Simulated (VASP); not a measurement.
# BaTlCdAuS (an interface model) in VASP: notebook

Runs on BaTlCdAuS (an interface model). Level: LDA. Tasks: single point.

Program: VASP 6.6.1. These are calculated values, not measurements. Logs are shortened: lines on timing, memory, paths and dates and some standing lists are left out, and cuts for length are marked.

### 1 The structure

The cell holds a interface, 10 atoms: a = 4.499 Å, b = 4.511 Å, c = 15.768 Å, α = 91.80°, β = 90.76°, γ = 59.16°.

The cell was built by a generator and needn't be a form met in nature.

### 2 Single point, LDA

File INCAR:

```
  ALGO = Fast
  EDIFF = 1E-6
  ENCUT = 520
  GGA = CA
  ISIF = 2
  ISMEAR = -1
  LASPH = T
  LCHARG = F
  LREAL = F
  LWAVE = F
  NBANDS = 63
  NELM = 80
  PREC = Accurate
  SIGMA = 0.1
```

File KPOINTS:

```
k-points
0
Gamma
  4 4 1
```

File POSCAR:

```
BaTlCdAuS
1.0
   -4.4984350000      0.0364380000      0.0297770000
   -2.2807740000      3.8917790000      0.0713240000
    0.1027900000     -0.2249480000    -15.7662010000
Ba S Cd Tl Au
2 2 2 2 2
Direct
    0.3797289473      0.8360767229      0.8234365099
    0.0706165848      0.4603743012      0.5782454814
    0.0101180184      0.5534843663      0.9461231658
    0.5989428965      0.2287627920      0.7115178222
    0.8136546673      0.5047601129      0.2997215185
    0.4761777745      0.1343045103      0.1060220075
    0.4329335068      0.1354542790      0.4237750490
    0.1081380008      0.8676976557      0.1830238428
    0.0878960921      0.8151303927      0.3731400254
    0.7880007433      0.5263595247      0.1260652052
```

Potentials or basis: VASP PAW LDA potentials, release 64 (Ba_sv, S, Cd, Tl_d, Au).

On the command line:

```console
> cat potpaw_LDA.64/Ba_sv/POTCAR potpaw_LDA.64/S/POTCAR potpaw_LDA.64/Cd/POTCAR potpaw_LDA.64/Tl_d/POTCAR potpaw_LDA.64/Au/POTCAR > POTCAR
> mpirun -np 1 vasp_std > vasp.out
```

OUTCAR:

```text
EDIFF = 1E-6
   ENCUT = 520
   GGA = CA
   ISIF = 2
   ISMEAR = -1
   LASPH = T
   LREAL = F
   NELM = 80
   PREC = Accurate

 ion  position               nearest neighbor table
   1  0.380  0.836  0.823-   4 2.93   4 3.04   3 3.12   3 3.25   3 3.34   4 3.50   2 4.62   2 4.65
                             2 4.69
   2  0.071  0.460  0.578-   7 2.86   4 2.94   4 3.54   4 3.61   9 3.67   7 3.84   1 4.62   1 4.65
                             1 4.69
   3  0.010  0.553  0.946-  10 3.05   1 3.12   6 3.23   1 3.25   1 3.34
   4  0.599  0.229  0.712-   1 2.93   2 2.94   1 3.04   1 3.50   2 3.54   2 3.61
   5  0.814  0.505  0.300-   9 2.54  10 2.74   9 2.97   8 3.04   9 3.05   7 3.10   7 3.11   8 3.21
                             8 3.29   7 3.57
   6  0.476  0.134  0.106-  10 2.39  10 2.68   8 2.74  10 2.77   8 2.80   8 3.06   3 3.23
   7  0.433  0.135  0.424-   9 2.65   9 2.71   9 2.77   2 2.86   5 3.10   5 3.11   5 3.57   2 3.84

   8  0.108  0.868  0.183-  10 2.72  10 2.73   6 2.74  10 2.77   6 2.80   9 3.02   5 3.04   6 3.06
                             5 3.21   5 3.29
   9  0.088  0.815  0.373-   5 2.54   7 2.65   7 2.71   7 2.77   5 2.97   8 3.02   5 3.05   2 3.67

  10  0.788  0.526  0.126-   6 2.39   6 2.68   8 2.72   8 2.73   5 2.74   8 2.77   6 2.77   3 3.05

  LATTYP: Found a triclinic cell.
 ALAT       =     4.4478534925
 B/A-ratio  =     1.7370035046
 C/A-ratio  =     3.5451124309
 COS(alpha) =     0.0029080990
 COS(beta)  =     0.0184550891
 COS(gamma) =     0.8618853322

  Lattice vectors:

 A1 = (  -2.2176610000,  -3.8553410000,  -0.0415470000)
 A2 = (  -6.7160960000,  -3.8189030000,  -0.0117700000)
 A3 = (   0.1027900000,  -0.2249480000, -15.7662010000)

Analysis of symmetry for initial positions (statically):
=====================================================================
 Subroutine PRICEL returns:
 Original cell was already a primitive cell.

 Routine SETGRP: Setting up the symmetry group for a
 triclinic supercell.

 Subroutine GETGRP returns: Found  1 space group operations
 (whereof  1 operations were pure point group operations)
 out of a pool of  2 trial point group operations.

The static configuration has the point symmetry C_1 .

Analysis of symmetry for dynamics (positions and initial velocities):
=====================================================================
 Subroutine PRICEL returns:
 Original cell was already a primitive cell.

 Routine SETGRP: Setting up the symmetry group for a
 triclinic supercell.

 Subroutine GETGRP returns: Found  1 space group operations
 (whereof  1 operations were pure point group operations)
 out of a pool of  2 trial point group operations.

The dynamic configuration has the point symmetry C_1 .

 Subroutine INISYM returns: Found  1 space group operations
 (whereof  1 operations are pure point group operations),
 and found     1 'primitive' translations

----------------------------------------------------------------------------------------

                                     Primitive cell

  volume of cell :     274.6387

  direct lattice vectors                    reciprocal lattice vectors
    -4.498435000  0.036438000  0.029777000    -0.223357166 -0.130905832  0.000411521
    -2.280774000  3.891779000  0.071324000     0.002067409  0.258230777 -0.003670890
     0.102790000 -0.224948000-15.766201000    -0.000412493  0.000920962 -0.063442650

  length of vectors
     4.498681123  4.511425599 15.768140707     0.258891734  0.258265142  0.063450675

  position of ions in fractional coordinates (direct lattice)
     0.379728947  0.836076723  0.823436510
     0.070616585  0.460374301  0.578245481
     0.010118018  0.553484366  0.946123166
     0.598942896  0.228762792  0.711517822
     0.813654667  0.504760113  0.299721519
     0.476177775  0.134304510  0.106022008
     0.432933507  0.135454279  0.423775049
     0.108138001  0.867697656  0.183023843
     0.087896092  0.815130393  0.373140025
     0.788000743  0.526359525  0.126065205

  ion indices of the primitive-cell ions
   primitive index   ion index
                 1           1
                 2           2
                 3           3
                 4           4
                 5           5
                 6           6
                 7           7
                 8           8
                 9           9
                10          10

----------------------------------------------------------------------------------------

 KPOINTS: k-points

Automatic generation of k-mesh.
 Grid dimensions read from file:
 generate k-points for:    4    4    1

 Generating k-lattice:

  Cartesian coordinates                     Fractional coordinates (reciprocal lattice)
    -0.055839291 -0.032726458  0.000102880     0.250000000 -0.000000000 -0.000000000
     0.000516852  0.064557694 -0.000917722    -0.000000000  0.250000000 -0.000000000
    -0.000412493  0.000920962 -0.063442650     0.000000000  0.000000000  1.000000000

  Length of vectors
     0.064722933  0.064566286  0.063450675

  Shift w.r.t. Gamma in fractional coordinates (k-lattice)
     0.000000000  0.000000000  0.000000000

 Subroutine IBZKPT returns following result:
 ===========================================

 Found     10 irreducible k-points:

 Following reciprocal coordinates:
            Coordinates               Weight
  0.000000  0.000000  0.000000      1.000000
  0.250000  0.000000  0.000000      2.000000
  0.500000  0.000000  0.000000      1.000000
 -0.000000  0.250000  0.000000      2.000000
  0.250000  0.250000  0.000000      2.000000
  0.500000  0.250000  0.000000      2.000000
 -0.250000  0.250000  0.000000      2.000000
 -0.000000  0.500000  0.000000      1.000000
  0.250000  0.500000  0.000000      2.000000
  0.500000  0.500000  0.000000      1.000000
   k-points           NKPTS =     10   k-points in BZ     NKDIM =     10   number of bands    NBANDS=     63
   number of dos      NEDOS =    301   number of ions     NIONS =     10
   total plane-waves  NPLWV = 155520
   dimension x,y,z NGX =    36 NGY =   36 NGZ =  120
   dimension x,y,z NGXF=    72 NGYF=   72 NGZF=  240
   ions per type =               2   2   2   2   2
   NGX,Y,Z   is equivalent  to a cutoff of  13.30, 13.27, 12.65 a.u.
   NGXF,Y,Z  is equivalent  to a cutoff of  26.61, 26.53, 25.30 a.u.
 SYSTEM =  unknown system
   PREC   = accura    normal or accurate (medium, high low for compatibility)
   ISTART =      0    job   : 0-new  1-cont  2-samecut
   ICHARG =      2    charge: 1-file 2-atom 10-const
   ISPIN  =      1    spin polarized calculation?
   LNONCOLLINEAR =      F non collinear calculations
   LSORBIT =      F    spin-orbit coupling
   LASPH  =      T    aspherical Exc in radial PAW
   ENCUT  =  520.0 eV  38.22 Ry    6.18 a.u.   8.36  8.39 29.32*2*pi/ulx,y,z
   NELM   =     80;   NELMIN=  2; NELMDL= -5     # of ELM steps
   EDIFF  = 0.1E-05   stopping-criterion for ELM
   LREAL  =      F    real-space projection
   EDIFFG = 0.1E-04   stopping-criterion for IOM
   NSW    =      0    number of steps for IOM
   IBRION =     -1    ionic relax: 0-MD 1-quasi-New 2-CG
   NFREE  =      0    steps in history (QN), initial steepest desc. (CG)
   ISIF   =      2    stress and relaxation
   ISYM   =      2    0-nonsym 1-usesym 2-fastsym
   POTIM  = 0.5000    time-step for ionic-motion
   TEBEG  =    0.0;   TEEND  =   0.0 temperature during run
   PSTRESS=    0.0 pullay stress
   NELECT =     104.0000    total number of electrons
   NUPDOWN=      -1.0000    fix difference up-down
   EMIN   =  10.00;   EMAX   =-10.00  energy-range for DOS
   EFERMI =   0.00;   METHOD = LEGACY
   ISMEAR =    -1;   SIGMA  =   0.10  broadening in eV -4-tet -1-fermi 0-gaus
   EFERMI_NEDOS =   21; number of points for ismear=-14 and -15
   IALGO  =     68    algorithm
   IMIX   =      4    mixing-type and parameters
     AMIX     =   0.40;   BMIX     =  1.00
     AMIX_MAG =   1.60;   BMIX_MAG =  1.00
  volume/ion in A,a.u.               =      27.46       185.34
  Fermi-wavevector in a.u.,A,eV,Ry     =   1.184401  2.238193 19.086324  1.402805
  Thomas-Fermi vector in A             =   2.320616
   LORBIT       =      0    0 simple, 1 ext, 2 COOP (PROOUT), +10 PAW based schemes
   GGA     = CA    functional components
   LHFCALC =     F    Hartree Fock is set to
   AEXX    =    0.0000 exact exchange contribution
   IVDW    =     0    specifies the selected vdW correction
   LEPSILON=     F    determine dielectric tensor
   LRPA    =     F    only Hartree local field effects (RPA)
 non-spin polarized calculation
 RMM-DIIS sequential band-by-band and
  energy-cutoff  :      520.00
  volume of cell :      274.64
 maximum number of plane-waves:      7425
 NGX is ok and might be reduce to    36
   NGX = 17   NGY = 17   NGZ = 59

 number of electron     104.0000000 magnetization

 Free energy of the ion-electron system (eV)
  ---------------------------------------------------
  ext. energy  EPLUGINS =         0.00000000
  ---------------------------------------------------
  free energy    TOTEN  =       -35.81664163 eV

  energy without entropy =      -35.74395650  energy(sigma->0) =      -35.78029907

 E-fermi :   4.0602     XC(G=0):  -9.9272

 val. band max:        4.0520987491   @ k =   0.5000   0.0000   0.0000
 cond. band min:       4.1129808815   @ k =   0.0000   0.0000   0.0000
 fundamental gap:      0.0608821324
 Fermi energy:         4.0601563404

 k-point     1 :       0.0000    0.0000    0.0000
  band No.  band energies     occupation
      1     -24.3799      2.00000
      2     -22.9792      2.00000
      3     -10.2450      2.00000
      4      -9.6757      2.00000
      5      -9.5066      2.00000
      6      -8.8251      2.00000
[... 55 lines left out ...]
     62       7.8675      0.00000
     63       8.3574      0.00000

 k-point     2 :       0.2500    0.0000    0.0000
  band No.  band energies     occupation
      1     -24.3647      2.00000
      2     -22.9627      2.00000
      3     -10.2021      2.00000
      4      -9.8696      2.00000
      5      -9.5559      2.00000
      6      -8.7620      2.00000
[... 55 lines left out ...]
     62       7.6430      0.00000
     63       8.1181      0.00000

 k-point     3 :       0.5000    0.0000    0.0000
  band No.  band energies     occupation
      1     -24.3495      2.00000
      2     -22.9462      2.00000
      3     -10.2429      2.00000
      4      -9.9621      2.00000
      5      -9.5997      2.00000
      6      -8.9086      2.00000
[... 451 lines left out ...]
     62       8.0883      0.00000
     63       8.5749      0.00000

 k-point    10 :       0.5000    0.5000    0.0000
  band No.  band energies     occupation
      1     -24.3534      2.00000
      2     -22.9464      2.00000
      3     -10.1421      2.00000
      4     -10.0001      2.00000
      5      -9.6647      2.00000
      6      -9.0392      2.00000
[... 55 lines left out ...]
     62       7.9564      0.00000
     63       8.6060      0.00000

------------------------ aborting loop because EDIFF is reached ----------------------------------------

  FORCE on cell =-STRESS in cart. coord.  units (eV):
  Direction    XX          YY          ZZ          XY          YZ          ZX
  --------------------------------------------------------------------------------------
  -------------------------------------------------------------------------------------
  Total        9.2205773     14.5077738      0.2296159     -0.0458182     -3.3569238      0.2937516
  in kB       53.7906671     84.6349214      1.3395249     -0.2672923    -19.5834996      1.7136772
  external PRESSURE =      46.5883711 kB  Pullay stress =       0.0000000 kB

 VOLUME and BASIS-vectors are now :
 -----------------------------------------------------------------------------
  energy-cutoff  :      520.00
  volume of cell :      274.64
      direct lattice vectors                 reciprocal lattice vectors
    -4.498435000  0.036438000  0.029777000    -0.223357166 -0.130905832  0.000411521
    -2.280774000  3.891779000  0.071324000     0.002067409  0.258230777 -0.003670890
     0.102790000 -0.224948000-15.766201000    -0.000412493  0.000920962 -0.063442650

 POSITION                                       TOTAL-FORCE (eV/Angst)
 -----------------------------------------------------------------------------------
     -3.53045      3.08243    -12.91153         0.263254      0.496819     -1.516849
     -1.30824      1.66417     -9.08180         1.445206      1.445183     -2.406000
     -1.21064      1.94158    -14.87699         0.119261     -0.257238     -0.440195
     -3.14292      0.75206    -11.18378        -0.656599     -0.668136      1.173046
     -4.78061      1.92664     -4.66524         1.372735     -0.696253      0.067044
     -2.43748      0.51618     -1.64781        -0.013641      3.609582      2.422413
     -2.21290      0.44761     -6.65877        -0.727163     -0.791427      1.248729
     -2.44666      3.33966     -2.82048        -0.457089     -0.670242     -1.303898
     -2.21617      3.09157     -5.82224        -1.607862      0.386342      0.006688
     -4.73232      2.04883     -1.92656         0.261897     -2.854630      0.749023
 -----------------------------------------------------------------------------------
    total drift:                               -0.001124     -0.000089     -0.002953

  FREE ENERGIE OF THE ION-ELECTRON SYSTEM (eV)
  ---------------------------------------------------
  free  energy   TOTEN  =       -35.8166416312 eV

  energy  without entropy=      -35.7439565011  energy(sigma->0) =      -35.78029907
```

Run time: 3 min. Hardware: 1 thread of AMD EPYC 9R45 (Zen 5), shared host; peak memory 0.39 GiB.

Results:

| Property | Result |
| --- | --- |
| Free energy | -35.8166 eV |
| Pressure | 4.7 GPa |
| Largest force | 4.347 eV/Å |
| Band gap on the k mesh | none (metal or under the smearing width) |

Forces on the atoms (eV/Å):
```
Ba   0.263  0.497 -1.517
Ba   1.445  1.445 -2.406
S    0.119 -0.257 -0.440
S   -0.657 -0.668  1.173
Cd   1.373 -0.696  0.067
Cd  -0.014  3.610  2.422
Tl  -0.727 -0.791  1.249
Tl  -0.457 -0.670 -1.304
Au  -1.608  0.386  0.007
Au   0.262 -2.855  0.749
```

Stress tensor (GPa, compression positive):
```
 5.38 -0.03  0.17
-0.03  8.46 -1.96
 0.17 -1.96  0.13
```

Levels at points of the mesh, in eV from the Fermi level:
```csv
k point,band 49,band 50,band 51,band 52,band 53,band 54,band 55,band 56
"(0.00, 0.00, 0.00)",-0.57,0.05,0.39,1.62,1.78,1.97,2.21,2.38
"(0.50, 0.00, 0.00)",-1.61,-1.09,-0.81,-0.68,-0.01,0.22,0.76,1.26
"(0.00, 0.50, 0.00)",-1.74,-1.16,-0.97,-0.77,0.17,0.44,0.90,1.31
"(0.50, 0.50, 0.00)",-1.55,-1.27,-0.88,-0.55,-0.24,0.23,1.39,1.55
```

Caveat: the k mesh is coarse (spacing up to 0.41 Å⁻¹), so the values aren't converged.

### 3 Single point, LDA

File INCAR:

```
SYSTEM = BaTlCdAuS
  ALGO = Fast
  EDIFF = 1E-7
  ENCUT = 520
  ISIF = 2
  ISMEAR = -1
  LASPH = .True.
  LCHARG = .True.
  LELF = .True.
  LREAL = .False.
  LVHAR = .True.
  LWAVE = .False.
  NBANDS = 63
  NELM = 60
  PREC = Accurate
  SIGMA = 0.1
```

File KPOINTS:

```
k-points
0
Gamma
  4 4 1
  0 0 0
```

File POSCAR:

```
BaTlCdAuS
1.0
   -4.4984350000      0.0364380000      0.0297770000
   -2.2807740000      3.8917790000      0.0713240000
    0.1027900000     -0.2249480000    -15.7662010000
Ba S Cd Tl Au
2 2 2 2 2
Direct
    0.3787640075      0.8146690832      0.8262995577
    0.0574113480      0.4741645796      0.5824444235
    0.9982779014      0.5665891577      0.9486727415
    0.6205258782      0.2036318550      0.7051714130
    0.8115007417      0.4859399260      0.2991680898
    0.4671094452      0.1632773927      0.0949733366
    0.4529980909      0.1293720171      0.4231228724
    0.1105265696      0.8706752480      0.1826155959
    0.0930959810      0.8203073512      0.3774968187
    0.7915532301      0.5214560807      0.1259288407
```

Potentials or basis: VASP PAW LDA potentials, release 64 (Ba_sv, S, Cd, Tl_d, Au).

On the command line:

```console
> cat potpaw_LDA.64/Ba_sv/POTCAR potpaw_LDA.64/S/POTCAR potpaw_LDA.64/Cd/POTCAR potpaw_LDA.64/Tl_d/POTCAR potpaw_LDA.64/Au/POTCAR > POTCAR
> mpirun -np 1 vasp_std > vasp.out
```

Run time: 4 min. Hardware: 1 thread of AMD EPYC 9R45 (Zen 5), shared host; peak memory 0.39 GiB.

It converged, with:

| Quantity | Value |
| --- | --- |
| Free energy | -37.0549 eV |
| Pressure | 2.7 GPa |
| Largest force | 2.246 eV/Å |
| Band gap on the k mesh | none (metal or under the smearing width) |

Forces on the atoms (eV/Å):
```
Ba   0.154  0.453 -1.104
Ba   1.248  1.036 -1.419
S    0.026 -0.350 -0.193
S   -0.631 -0.565  0.572
Cd   0.567 -0.076 -0.389
Cd  -0.024  1.105  1.956
Tl   0.010 -0.071  0.434
Tl  -0.253 -0.672 -1.117
Au  -1.310 -0.423  0.569
Au   0.211 -0.438  0.693
```

Stress tensor (GPa, compression positive):
```
 4.45  0.79 -0.18
 0.79  4.71 -1.58
-0.18 -1.58 -1.07
```

Levels at points of the mesh, in eV from the Fermi level:
```csv
k point,band 50,band 51,band 52,band 53,band 54,band 55
"(0.00, 0.00, 0.00)",-0.10,0.59,1.65,1.85,2.05,2.22
"(0.50, 0.00, 0.00)",-1.22,-0.83,-0.75,0.01,0.22,0.66
"(0.00, 0.50, 0.00)",-1.28,-1.21,-0.78,0.21,0.45,0.84
"(0.50, 0.50, 0.00)",-1.50,-0.94,-0.56,-0.17,0.30,1.26
```

Caveat: the k mesh is coarse (spacing up to 0.41 Å⁻¹), so the values aren't converged. Spin-orbit coupling is left out, which matters for the levels of Au, Ba, Tl.

(Continued in part 2 of 2.)
